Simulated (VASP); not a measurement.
Computed with optB88-vdW, VASP's PBE PAW potentials (set 64) (plane waves; VASP).

The input files of a VASP run:

POSCAR:
```
Ir
2.7744220
  0.0000000000   0.7071067961   0.7071067961
  0.7071067961   0.0000000000   0.7071067961
  0.7071067961   0.7071067961   0.0000000000
Ir
1
direct
  0.0000000000   0.0000000000   0.0000000000
```

### KPOINTS
```
Automatic mesh
0
Gamma
16 16 16
0 0 0
```

**INCAR**
```
SYSTEM = Ir
PREC = Accurate
ENCUT = 520
EDIFF = 1E-7
NELM = 100
ALGO = Normal
LREAL = .FALSE.
LASPH = .TRUE.
ISMEAR = 1
SIGMA = 0.1
GGA = BO
PARAM1 = 0.1833333333
PARAM2 = 0.22
LUSE_VDW = .TRUE.
AGGAC = 0.0
LMAXMIX = 6
LWAVE = .FALSE.
LCHARG = .FALSE.
ISIF = 2
```

POTCAR, in this order: Ir (PBE.64 set). Program: vasp_std.

The run wrote:

File OSZICAR:
```
       N       E                     dE             d eps       ncg     rms          rms(c)
DAV:   1     0.471954961373E+02    0.47195E+02   -0.44695E+03  2360   0.102E+03
DAV:   2    -0.599191509507E+01   -0.53187E+02   -0.51441E+02  2352   0.209E+02
DAV:   3    -0.667223844039E+01   -0.68032E+00   -0.67914E+00  3368   0.316E+01
DAV:   4    -0.667597257818E+01   -0.37341E-02   -0.37327E-02  2968   0.172E+00
DAV:   5    -0.667601392912E+01   -0.41351E-04   -0.41351E-04  3576   0.118E-01    0.123E+01
DAV:   6    -0.622943345297E+01    0.44658E+00   -0.10636E+00  2688   0.140E+01    0.498E+00
DAV:   7    -0.616195633977E+01    0.67477E-01   -0.24563E-01  3032   0.626E+00    0.155E+00
DAV:   8    -0.615650947814E+01    0.54469E-02   -0.31982E-03  2552   0.862E-01    0.142E-01
DAV:   9    -0.615647755347E+01    0.31925E-04   -0.17776E-04  3344   0.161E-01    0.157E-02
DAV:  10    -0.615648587400E+01   -0.83205E-05   -0.59846E-06  2496   0.304E-02    0.155E-03
DAV:  11    -0.615648615234E+01   -0.27834E-06   -0.11932E-07  3440   0.454E-03    0.202E-03
DAV:  12    -0.615648594111E+01    0.21123E-06   -0.22039E-08  1368   0.210E-03    0.140E-04
DAV:  13    -0.615648594722E+01   -0.61041E-08   -0.76169E-10  1344   0.431E-04
   1 F= -.61564859E+01 E0= -.61563812E+01  d E =-.314152E-03
```

### OUTCAR
```
------------------------ aborting loop because EDIFF is reached ----------------------------------------
  FORCE on cell =-STRESS in cart. coord.  units (eV):
  Direction    XX          YY          ZZ          XY          YZ          ZX
  --------------------------------------------------------------------------------------
  Total       -0.8574529     -0.8574529     -0.8574529      0.0000000      0.0000000      0.0000000
  in kB      -90.9742031    -90.9742031    -90.9742031      0.0000000      0.0000000      0.0000000
  external PRESSURE =     -90.9742031 kB  Pullay stress =       0.0000000 kB
  volume of cell :       15.10
      direct lattice vectors                 reciprocal lattice vectors
     0.000000000  1.961812652  1.961812652    -0.254866335  0.254866335  0.254866335
     1.961812652  0.000000000  1.961812652     0.254866335 -0.254866335  0.254866335
     1.961812652  1.961812652  0.000000000     0.254866335  0.254866335 -0.254866335
 POSITION                                       TOTAL-FORCE (eV/Angst)
 -----------------------------------------------------------------------------------
      0.00000      0.00000      0.00000        -0.000000      0.000000      0.000000
 -----------------------------------------------------------------------------------
    total drift:                               -0.000000      0.000000     -0.000000
  FREE ENERGIE OF THE ION-ELECTRON SYSTEM (eV)
  ---------------------------------------------------
  free  energy   TOTEN  =        -6.1564859472 eV

  energy  without entropy=       -6.1561717955  energy(sigma->0) =       -6.15638123
```
(Selected blocks of OUTCAR.)

The compound is Ir in the fcc structure. This cell is one point of a volume scan, at 1.03 of the reference volume.
